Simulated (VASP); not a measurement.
# SnSbAsSeS in VASP: single point with HSE06

Aim: the single point of SnSbAsSeS with HSE06.

Program: VASP 6.6.1. These are calculated values, not measurements. Logs are shortened: lines on timing, memory, paths and dates and some standing lists are left out, and cuts for length are marked.

### Step 1. The cell of the first run

The cell holds a slab with vacuum, 5 atoms: a = 3.772 Å, b = 3.772 Å, c = 40.100 Å, α = 90.00°, β = 90.00°, γ = 120.00°.

### Step 2. Single point, HSE06

Contents of POSCAR:

```
SnSbAsSeS
1.0
    3.7723101763      0.0000000000      0.0000000000
   -1.8861550882      3.2669164436      0.0000000000
    0.0000000000      0.0000000000     40.1000000000
Sn S Se As Sb
1 1 1 1 1
Direct
    0.0000000000      0.0000000000      0.4349632729
    0.3333333333      0.6666666667      0.4714634050
    0.6666666667      0.3333333333      0.3948816820
    0.6666666667      0.3333333333      0.6051183180
    0.3333333333      0.6666666667      0.5663786857
```

Contents of INCAR.step1:

```
ALGO     = Normal         # electronic algorithm
DIPOL    = 0.5 0.5 0.495
EDIFF    = 1E-5           # SCF threshold, eV
ENCUT    = 520            # plane-wave cutoff, eV
GGA      = PE             # functional
IDIPOL   = 3            
ISIF     = 2              # what is computed and relaxed
ISMEAR   = -1             # smearing method
LASPH    = T              # aspherical terms in the spheres
LCHARG   = F              # write CHGCAR
LDIPOL   = T            
LREAL    = F              # projectors in reciprocal space
LUSENCCL = F            
LWAVE    = T              # write WAVECAR
NBANDS   = 26             # bands
NELM     = 100            # most SCF steps
PREC     = Accurate       # precision mode
SIGMA    = 0.03           # smearing width, eV
```

Contents of INCAR.step2:

```
ALGO     = Normal         # electronic algorithm
DIPOL    = 0.5 0.5 0.495
EDIFF    = 1E-6           # SCF threshold, eV
ENCUT    = 520            # plane-wave cutoff, eV
GGA      = PE             # functional
HFSCREEN = 0.2079         # screening, 1/A
IDIPOL   = 3            
ISIF     = 2              # what is computed and relaxed
ISMEAR   = -1             # smearing method
ISTART   = 1            
LASPH    = T              # aspherical terms in the spheres
LCHARG   = F              # write CHGCAR
LDIPOL   = T            
LHFCALC  = T              # exact exchange
LREAL    = F              # projectors in reciprocal space
LUSENCCL = F            
LWAVE    = F              # write WAVECAR
NBANDS   = 26             # bands
NELM     = 100            # most SCF steps
PREC     = Accurate       # precision mode
PRECFOCK = Fast         
SIGMA    = 0.03           # smearing width, eV
```

Contents of KPOINTS:

```
k-points
0
Gamma
  3 3 1
```

Potentials or basis: VASP PAW PBE potentials, release 64 (Sn_d, S, Se, As, Sb).

Launch:

```console
> cat potpaw_PBE.64/Sn_d/POTCAR potpaw_PBE.64/S/POTCAR potpaw_PBE.64/Se/POTCAR potpaw_PBE.64/As/POTCAR potpaw_PBE.64/Sb/POTCAR > POTCAR
> cp INCAR.step1 INCAR
> mpirun -np 1 vasp_std > vasp.out
> cp INCAR.step2 INCAR
> mpirun -np 1 vasp_std > vasp.out
```

OUTCAR:

```text
EDIFF = 1E-6
   ENCUT = 520
   GGA = PE
   HFSCREEN = 0.2079
   ISIF = 2
   ISMEAR = -1
   ISTART = 1
   LASPH = T
   LHFCALC = T
   LREAL = F
   NELM = 100
   PREC = Accurate
   PRECFOCK = Fast

 ion  position               nearest neighbor table
   1  0.000  0.000  0.435-   2 2.62   2 2.62   2 2.62   3 2.71   3 2.71   3 2.71
   2  0.333  0.667  0.471-   1 2.62   1 2.62   1 2.62
   3  0.667  0.333  0.395-   1 2.71   1 2.71   1 2.71
   4  0.667  0.333  0.605-   5 2.68   5 2.68   5 2.68
   5  0.333  0.667  0.566-   4 2.68   4 2.68   4 2.68

  LATTYP: Found a hexagonal cell.
 ALAT       =     3.7723101763
 C/A-ratio  =    10.6300908796

  Lattice vectors:

 A1 = (   3.7723101763,   0.0000000000,   0.0000000000)
 A2 = (  -1.8861550882,   3.2669164436,   0.0000000000)
 A3 = (   0.0000000000,   0.0000000000,  40.1000000000)

Analysis of symmetry for initial positions (statically):
=====================================================================
 Subroutine PRICEL returns:
 Original cell was already a primitive cell.

 Routine SETGRP: Setting up the symmetry group for a
 hexagonal supercell.

 Subroutine GETGRP returns: Found  6 space group operations
 (whereof  6 operations were pure point group operations)
 out of a pool of 24 trial point group operations.

The static configuration has the point symmetry C_3v.

Analysis of symmetry for dynamics (positions and initial velocities):
=====================================================================
 Subroutine PRICEL returns:
 Original cell was already a primitive cell.

 Routine SETGRP: Setting up the symmetry group for a
 hexagonal supercell.

 Subroutine GETGRP returns: Found  6 space group operations
 (whereof  6 operations were pure point group operations)
 out of a pool of 24 trial point group operations.

The dynamic configuration has the point symmetry C_3v.

 Subroutine INISYM returns: Found  6 space group operations
 (whereof  6 operations are pure point group operations),
 and found     1 'primitive' translations

----------------------------------------------------------------------------------------

                                     Primitive cell

  volume of cell :     494.1853

  direct lattice vectors                    reciprocal lattice vectors
     3.772310176  0.000000000  0.000000000     0.265089548  0.153049522 -0.000000000
    -1.886155088  3.266916444  0.000000000     0.000000000  0.306099044  0.000000000
     0.000000000  0.000000000 40.100000000     0.000000000 -0.000000000  0.024937656

  length of vectors
     3.772310176  3.772310176 40.100000000     0.306099044  0.306099044  0.024937656

  position of ions in fractional coordinates (direct lattice)
     0.000000000  0.000000000  0.434963273
     0.333333333  0.666666667  0.471463405
     0.666666667  0.333333333  0.394881682
     0.666666667  0.333333333  0.605118318
     0.333333333  0.666666667  0.566378686

  ion indices of the primitive-cell ions
   primitive index   ion index
                 1           1
                 2           2
                 3           3
                 4           4
                 5           5

----------------------------------------------------------------------------------------

 KPOINTS: k-points

Automatic generation of k-mesh.
 Grid dimensions read from file:
 generate k-points for:    3    3    1

 Generating k-lattice:

  Cartesian coordinates                     Fractional coordinates (reciprocal lattice)
     0.088363183  0.051016507 -0.000000000     0.333333333  0.000000000  0.000000000
     0.000000000  0.102033015  0.000000000     0.000000000  0.333333333  0.000000000
     0.000000000 -0.000000000  0.024937656     0.000000000  0.000000000  1.000000000

  Length of vectors
     0.102033015  0.102033015  0.024937656

  Shift w.r.t. Gamma in fractional coordinates (k-lattice)
     0.000000000  0.000000000  0.000000000

 Subroutine IBZKPT returns following result:
 ===========================================

 Found      3 irreducible k-points:

 Following reciprocal coordinates:
            Coordinates               Weight
  0.000000  0.000000  0.000000      1.000000
  0.333333  0.000000  0.000000      6.000000
  0.333333  0.333333  0.000000      2.000000
   k-points           NKPTS =      3   k-points in BZ     NKDIM =      9   number of bands    NBANDS=     26
   number of dos      NEDOS =    301   number of ions     NIONS =      5
   total plane-waves  NPLWV = 235200
   dimension x,y,z NGX =    28 NGY =   28 NGZ =  300
   dimension x,y,z NGXF=    56 NGYF=   56 NGZF=  600
   ions per type =               1   1   1   1   1
   NGX,Y,Z   is equivalent  to a cutoff of  12.34, 12.34, 12.44 a.u.
   NGXF,Y,Z  is equivalent  to a cutoff of  24.68, 24.68, 24.87 a.u.
 SYSTEM =  unknown system
   PREC   = accura    normal or accurate (medium, high low for compatibility)
   ISTART =      1    job   : 0-new  1-cont  2-samecut
   ICHARG =      0    charge: 1-file 2-atom 10-const
   ISPIN  =      1    spin polarized calculation?
   LNONCOLLINEAR =      F non collinear calculations
   LSORBIT =      F    spin-orbit coupling
   LASPH  =      T    aspherical Exc in radial PAW
   ENCUT  =  520.0 eV  38.22 Ry    6.18 a.u.   7.01  7.01 74.56*2*pi/ulx,y,z
   NELM   =    100;   NELMIN=  2; NELMDL=  0     # of ELM steps
   EDIFF  = 0.1E-05   stopping-criterion for ELM
   LREAL  =      F    real-space projection
   EDIFFG = 0.1E-04   stopping-criterion for IOM
   NSW    =      0    number of steps for IOM
   IBRION =     -1    ionic relax: 0-MD 1-quasi-New 2-CG
   NFREE  =      0    steps in history (QN), initial steepest desc. (CG)
   ISIF   =      2    stress and relaxation
   ISYM   =      3    0-nonsym 1-usesym 2-fastsym
   POTIM  = 0.5000    time-step for ionic-motion
   TEBEG  =    0.0;   TEEND  =   0.0 temperature during run
   PSTRESS=    0.0 pullay stress
   NELECT =      36.0000    total number of electrons
   NUPDOWN=      -1.0000    fix difference up-down
   EMIN   =  10.00;   EMAX   =-10.00  energy-range for DOS
   EFERMI =   0.00;   METHOD = LEGACY
   ISMEAR =    -1;   SIGMA  =   0.03  broadening in eV -4-tet -1-fermi 0-gaus
   EFERMI_NEDOS =   21; number of points for ismear=-14 and -15
   IALGO  =     38    algorithm
   IMIX   =      1    mixing-type and parameters
     AMIX     =   0.40;   BMIX     =  1.00
     AMIX_MAG =   1.60;   BMIX_MAG =  1.00
  volume/ion in A,a.u.               =      98.84       666.99
  Fermi-wavevector in a.u.,A,eV,Ry     =   0.683721  1.292046  6.360380  0.467475
  Thomas-Fermi vector in A             =   1.763167
   LORBIT       =      0    0 simple, 1 ext, 2 COOP (PROOUT), +10 PAW based schemes
   GGA     = PE    functional components
   LHFCALC =     T    Hartree Fock is set to
   PRECFOCK=fast      Normal, Fast or Accurate (Low or Medium for compatibility)
   ENCUT4O =  -1.0   cutoff for four orbital integrals eV
   NKREDX  =     1    reduce k-point grid by
   NKREDY  =     1    reduce k-point grid by
   NKREDZ  =     1    reduce k-point grid by
   AEXX    =    0.2500 exact exchange contribution
   HFSCREEN=    0.2079 screening length (either q_TF or 0.3 A-1)
   HFSCREENC=   0.2079 screening length for correlation (either q_TF or 0.3 A-1)
   ENCUTFOCK=  -1.0 apply spherical cutoff to Coloumb kernel
   IVDW    =     0    specifies the selected vdW correction
   LEPSILON=     F    determine dielectric tensor
   LRPA    =     F    only Hartree local field effects (RPA)
 non-spin polarized calculation
  energy-cutoff  :      520.00
  volume of cell :      494.19
 maximum number of plane-waves:     13335
 NGX is ok and might be reduce to    28
  NGX = 16; NGY = 16; NGZ =180

 number of electron      35.9999995 magnetization

 dipolmoment           0.000000      0.000000      0.016629 electrons x Angstroem

 Free energy of the ion-electron system (eV)
  ---------------------------------------------------
  ext. energy  EPLUGINS =         0.00000000
  ---------------------------------------------------
  free energy    TOTEN  =       -25.10807279 eV

  energy without entropy =      -25.10775219  energy(sigma->0) =      -25.10791249

 E-fermi :  -2.1373     XC(G=0):  -2.4349

 val. band max:       -2.3324998091   @ k =   0.0000   0.0000   0.0000
 cond. band min:      -1.9091561966   @ k =   0.3333   0.0000   0.0000
 fundamental gap:      0.4233436125
 Fermi energy:        -2.1373221721

 k-point     1 :       0.0000    0.0000    0.0000
  band No.  band energies     occupation
      1     -27.3715      2.00000
      2     -27.3715      2.00000
      3     -27.3327      2.00000
      4     -27.3103      2.00000
      5     -27.3103      2.00000
      6     -18.9941      2.00000
[... 18 lines left out ...]
     25       1.7456      0.00000
     26       2.0729      0.00000

 k-point     2 :       0.3333    0.0000    0.0000
  band No.  band energies     occupation
      1     -27.4193      2.00000
      2     -27.3573      2.00000
      3     -27.3293      2.00000
      4     -27.3005      2.00000
      5     -27.2891      2.00000
      6     -17.9021      2.00000
[... 18 lines left out ...]
     25       2.8838      0.00000
     26       3.3468      0.00000

 k-point     3 :       0.3333    0.3333    0.0000
  band No.  band energies     occupation
      1     -27.3983      2.00000
      2     -27.3959      2.00000
      3     -27.3027      2.00000
      4     -27.3017      2.00000
      5     -27.2972      2.00000
      6     -16.8363      2.00000
[... 18 lines left out ...]
     25       3.7310      0.00000
     26       4.7200      0.00000

------------------------ aborting loop because EDIFF is reached ----------------------------------------

 vacuum level on the upper side and lower side of the slab       (xc-potential included)         0.130        -0.110

  FORCE on cell =-STRESS in cart. coord.  units (eV):
  Direction    XX          YY          ZZ          XY          YZ          ZX
  --------------------------------------------------------------------------------------
  -------------------------------------------------------------------------------------
  Total        1.6158405      1.6158405     -2.5241460     -0.0000000     -0.0000000     -0.0000000
  in kB        5.2386487      5.2386487     -8.1834278     -0.0000000     -0.0000000     -0.0000000
  external PRESSURE =       0.7646232 kB  Pullay stress =       0.0000000 kB

 VOLUME and BASIS-vectors are now :
 -----------------------------------------------------------------------------
  energy-cutoff  :      520.00
  volume of cell :      494.19
      direct lattice vectors                 reciprocal lattice vectors
     3.772310176  0.000000000  0.000000000     0.265089548  0.153049522 -0.000000000
    -1.886155088  3.266916444  0.000000000     0.000000000  0.306099044  0.000000000
     0.000000000  0.000000000 40.100000000     0.000000000 -0.000000000  0.024937656

 POSITION                                       TOTAL-FORCE (eV/Angst)
 -----------------------------------------------------------------------------------
      0.00000      0.00000     17.44203        -0.000000     -0.000000     -0.015043
     -0.00000      2.17794     18.90568        -0.000000      0.000000     -0.624630
      1.88616      1.08897     15.83476         0.000000      0.000000      0.513001
      1.88616      1.08897     24.26524         0.000000     -0.000000     -0.920956
     -0.00000      2.17794     22.71179        -0.000000      0.000000      1.047629
 -----------------------------------------------------------------------------------
    total drift:                               -0.000001      0.000000     -0.000075

  FREE ENERGIE OF THE ION-ELECTRON SYSTEM (eV)
  ---------------------------------------------------
  free  energy   TOTEN  =       -25.1080727926 eV

  energy  without entropy=      -25.1077521914  energy(sigma->0) =      -25.10791249

 vacuum level on the upper side and lower side of the slab         2.800         2.552
```

Run time: 3.1 min. Hardware: 1 × NVIDIA H100 80GB with 1 thread of AMD EPYC 7R13 (Zen 3), shared host; peak memory 1.5 GiB.

What came out:

```yaml
Free_energy: -25.1081 eV
Largest_force: 1.048 eV/Å
Band_gap_on_the_k_mesh: 0.42 eV (least direct gap 0.80 eV)
```

Forces in eV/Å, atoms in the order of the input:
```
Sn   0.000  0.000 -0.015
S    0.000  0.000 -0.625
Se   0.000  0.000  0.513
As   0.000  0.000 -0.921
Sb   0.000  0.000  1.048
```

Levels at points of the mesh, in eV from the valence-band top:
| k point | band 16 | band 17 | band 18 | band 19 | band 20 | band 21 |
| --- | --- | --- | --- | --- | --- | --- |
| (0.00, 0.00, 0.00) | -0.92 | 0.00 | 0.00 | 0.80 | 2.37 | 2.83 |

Caveat: the k points lie up to 0.64 Å⁻¹ apart; the PAW data sets were made with another functional, which shifts forces and pressure a little; spin-orbit coupling is left out, which moves the levels of the heavy elements.
